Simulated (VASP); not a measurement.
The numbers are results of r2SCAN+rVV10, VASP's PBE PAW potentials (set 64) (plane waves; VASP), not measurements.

Input for VASP

KPOINTS:
```
Automatic mesh
0
Gamma
7 7 7
0 0 0
```

**INCAR**
```
ALGO  =  Normal   ! blocked Davidson
CSHIFT  =  0.1
PREC  =  Accurate
LWAVE  =  .FALSE.
LPEAD  =  .TRUE.
LOPTICS  =  .TRUE.
ISMEAR  =  0   ! Gaussian
LUSE_VDW  =  .TRUE.
LREAL  =  .FALSE.
NEDOS  =  1001   ! DOS grid
LMAXMIX  =  4   ! l cut-off of mixed one-centre charges
LCHARG  =  .FALSE.
NELM  =  100   ! most electronic steps
ENCUT  =  520
NBANDS  =  72
SIGMA  =  0.01   ! width (eV)
EDIFF  =  1E-7   ! SCF stop (eV)
SYSTEM  =  KNbO3
CPARAM  =  0.0093
LMIXTAU  =  .TRUE.
BPARAM  =  11.95
LASPH  =  .TRUE.   ! aspherical one-centre terms
METAGGA  =  R2SCAN
```

POSCAR:
```
KNbO3
1
    3.9630808555     0.0000000000     0.0000000000
    0.0000000000     2.8460925693     2.8561734261
    0.0000000000    -2.8460925693     2.8561734261
Nb K O
1 1 3
Direct
  0.0000000000   0.9990724052   0.9990724052
  0.5000000000   0.5128174873   0.5128174873
  0.5000000000   0.0335060179   0.0335060179
  0.0000000000   0.5337184022   0.0288856873
  0.0000000000   0.0288856873   0.5337184022
```

POTCAR, in this order: Nb_sv K_sv O (PBE.64 set). Program: vasp_std.

Q: What does the run give for the energy per atom (σ→0)?

A: 
- energy per atom (σ→0): -12.355 eV/atom

### OSZICAR
```
...
DAV:  15    -0.617753660636E+02   -0.54555E-03   -0.21432E-04 10112   0.628E-02    0.124E-02
DAV:  16    -0.617754235302E+02   -0.57467E-04   -0.48760E-05 11016   0.283E-02    0.872E-03
DAV:  17    -0.617754916337E+02   -0.68103E-04   -0.15483E-05 10264   0.144E-02    0.429E-03
DAV:  18    -0.617754887406E+02    0.28931E-05   -0.37878E-07 13600   0.249E-03    0.327E-03
DAV:  19    -0.617755054697E+02   -0.16729E-04   -0.39430E-06 10088   0.863E-03    0.131E-03
DAV:  20    -0.617755054213E+02    0.48388E-07   -0.31776E-07 12432   0.167E-03
   1 F= -.61775505E+02 E0= -.61775505E+02  d E =-.715779E-39
 imaginary and real dielectric function
```

The structure comes from a measured KNbO3 entry (Amm2) of the Crystallography Open Database, whose conditions weren't checked. It was relaxed first.
